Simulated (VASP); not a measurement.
Method: PBE GGA, VASP's PBE PAW potentials (set 64) (plane waves; VASP 6.6.1).

A VASP calculation is set up with these files.

**POSCAR**
```
Pt
4.0056230
  0.0000000000   0.4999999603   0.4999999603
  0.4950494657   0.0000000000   0.4999999603
  0.4950494657   0.4999999603   0.0000000000
Pt
1
Cartesian
  0.0000000000   0.0000000000   0.0000000000
```

KPOINTS:
```
Automatic mesh
0
Gamma
14 14 14
0 0 0
```

### INCAR
```
ALGO = Normal
EDIFF = 1E-7
ENCUT = 480
GGA = PE
ISIF = 2
ISMEAR = 1
LASPH = .TRUE.
LCHARG = .FALSE.
LMAXMIX = 6
LREAL = .FALSE.
LWAVE = .FALSE.
NELM = 100
PREC = Accurate
SIGMA = 0.1
SYSTEM = Pt
```

POTCAR, in this order: Pt (PBE.64 set). Program: vasp_std.

The resulting files:

**OSZICAR**
```
       N       E                     dE             d eps       ncg     rms          rms(c)
DAV:   1     0.322710572349E+02    0.32271E+02   -0.52393E+03  4784   0.956E+02
DAV:   2    -0.610127580409E+01   -0.38372E+02   -0.36219E+02  4604   0.174E+02
DAV:   3    -0.648103402095E+01   -0.37976E+00   -0.37025E+00  5196   0.176E+01
DAV:   4    -0.648229723613E+01   -0.12632E-02   -0.12632E-02  4978   0.105E+00
DAV:   5    -0.648230581048E+01   -0.85743E-05   -0.85742E-05  4938   0.809E-02    0.110E+01
DAV:   6    -0.613706946473E+01    0.34524E+00   -0.98470E-01  4497   0.886E+00    0.582E+00
DAV:   7    -0.610346590254E+01    0.33604E-01   -0.13729E-01  4774   0.322E+00    0.244E+00
DAV:   8    -0.610040754651E+01    0.30584E-02   -0.37268E-03  4721   0.586E-01    0.452E-01
DAV:   9    -0.610028866854E+01    0.11888E-03   -0.49811E-05  4661   0.739E-02    0.182E-02
DAV:  10    -0.610029346812E+01   -0.47996E-05   -0.20595E-06  5032   0.148E-02    0.308E-03
DAV:  11    -0.610029361090E+01   -0.14277E-06   -0.47927E-08  3498   0.211E-03    0.125E-03
DAV:  12    -0.610029358678E+01    0.24117E-07   -0.44144E-09  2340   0.678E-04
   1 F= -.61002936E+01 E0= -.61004027E+01  d E =0.327320E-03
```

### OUTCAR
```
------------------------ aborting loop because EDIFF is reached ----------------------------------------
  FORCE on cell =-STRESS in cart. coord.  units (eV):
  Direction    XX          YY          ZZ          XY          YZ          ZX
  --------------------------------------------------------------------------------------
  Total       -0.3950627     -0.4931368     -0.4931368      0.0000000      0.0000000     -0.0000000
  in kB      -39.7876092    -49.6648597    -49.6648597      0.0000000      0.0000000     -0.0000000
  external PRESSURE =     -46.3724429 kB  Pullay stress =       0.0000000 kB
  volume of cell :       15.91
      direct lattice vectors                 reciprocal lattice vectors
     0.000000000  2.002811341  2.002811341    -0.252145566  0.249649076  0.249649076
     1.982981526  0.000000000  2.002811341     0.252145566 -0.249649076  0.249649076
     1.982981526  2.002811341  0.000000000     0.252145566  0.249649076 -0.249649076
 POSITION                                       TOTAL-FORCE (eV/Angst)
 -----------------------------------------------------------------------------------
      0.00000      0.00000      0.00000         0.000000      0.000000      0.000000
 -----------------------------------------------------------------------------------
    total drift:                                0.000000      0.000000      0.000000
  FREE ENERGIE OF THE ION-ELECTRON SYSTEM (eV)
  ---------------------------------------------------
  free  energy   TOTEN  =        -6.1002935868 eV

  energy  without entropy=       -6.1006209070  energy(sigma->0) =       -6.10040269
```
(Selected blocks of OUTCAR.)

The compound is Pt in the fcc structure. This cell was strained or had an atom moved on purpose.
